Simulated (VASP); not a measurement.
CaPtCl4: phonons with revPBE

CaPtCl4:

```xyz
6
Lattice="4.1596 0.0000 0.0000 -2.0798 3.6023 0.0000 0.0000 0.0000 8.8610" Properties=species:S:1:pos:R:3 pbc="T T T"
Ca    0.0000    0.0000    4.4305
Pt    0.0000    0.0000    0.0000
Cl    0.0000    2.4016    6.5850
Cl    0.0000    2.4016    2.2760
Cl    2.0798    1.2008    6.5850
Cl    2.0798    1.2008    2.2760
```

The cell was built by a generator and needn't be a form met in nature.

| Property | Result |
| --- | --- |
| Program | VASP 6.6.1 |
| Task | phonons |
| Functional | revPBE |
| Potentials or basis | VASP PAW PBE potentials, release 64 (Ca_sv, Pt, Cl) |
| Cutoff | 600 eV |
| k mesh | 5 × 5 × 3 |
| Occupations | tetrahedron |
| Spin | no spin polarisation |
| Further INCAR settings | ALGO = Normal; EDIFF = 1e-08; IBRION = 8; NSW = 1 |

| Quantity | Value |
| --- | --- |
| Relaxed volume | 22.98 Å³/atom |
| Relaxed cell | a = 4.918 Å, b = 4.918 Å, c = 6.582 Å, α = 90.00°, β = 90.00°, γ = 120.00° |
| Space group after relaxing (to 0.05 Å) | P6/mmm (No. 191) |
| Highest phonon frequency at Γ, LO-TO splitting left out | 200 cm⁻¹ |
| Most unstable mode | 178i cm⁻¹ |

Step by step:
```csv
step,energy change (eV),largest force (eV/Å),pressure (GPa),volume (Å³)
1,0.0000,0.7371,12.01,132.78
2,-3.5026,0.3107,-0.80,165.05
3,-3.7598,0.2088,-2.56,174.70
4,-3.7891,0.1773,-3.03,178.08
5,-4.2450,0.0497,-2.79,165.61
6,-4.5901,0.4147,-1.76,150.42
7,-4.6090,0.5548,-1.00,144.89
8,-4.6121,0.5230,-1.46,146.78
9,-4.7066,0.4625,0.21,138.85
10,-4.7194,0.4131,1.30,134.49
11,-4.7840,0.1407,0.81,135.21
12,-4.7932,0.0383,0.57,135.68
13,-4.7935,0.0137,0.59,135.61
14,-4.7973,0.0143,-0.15,138.42
15,-4.7976,0.0082,0.02,137.77
16,-4.7977,0.0049,0.01,137.84
17,-4.7977,0.0048,0.01,137.84
18,-4.7977,0.0024,0.00,137.87
19,-4.7977,0.0009,-0.01,137.89
```

Final structure:
```
Ca Pt Cl
1.0
     4.91839    0.00000    0.00000
    -2.45920    4.25945    0.00000
     0.00000    0.00000    6.58208
Ca Pt Cl
1 1 4
Direct
  0.00000 0.00000 0.50000
  0.00000 0.00000 0.00000
  0.33333 0.66667 0.75351
  0.33333 0.66667 0.24649
  0.66667 0.33333 0.75351
  0.66667 0.33333 0.24649
```

Phonon frequencies in cm⁻¹ (negative: imaginary):
| q point | frequencies |
| --- | --- |
| (0.000, 0.000, 0.000) | -178 -141 -141 -115 -102 -102 -73 -73 -1 1 1 26 43 43 128 195 200 200 |

It took 40 min on 1 thread of Intel(R) Xeon(R) 6975P-C (Granite Rapids), with other jobs on the host, peak memory 0.72 GiB.

Caveat: some modes are imaginary; the PAW data sets were made with another functional, which shifts forces and pressure a little. Spin-orbit coupling is left out, which matters for the levels of Pt.
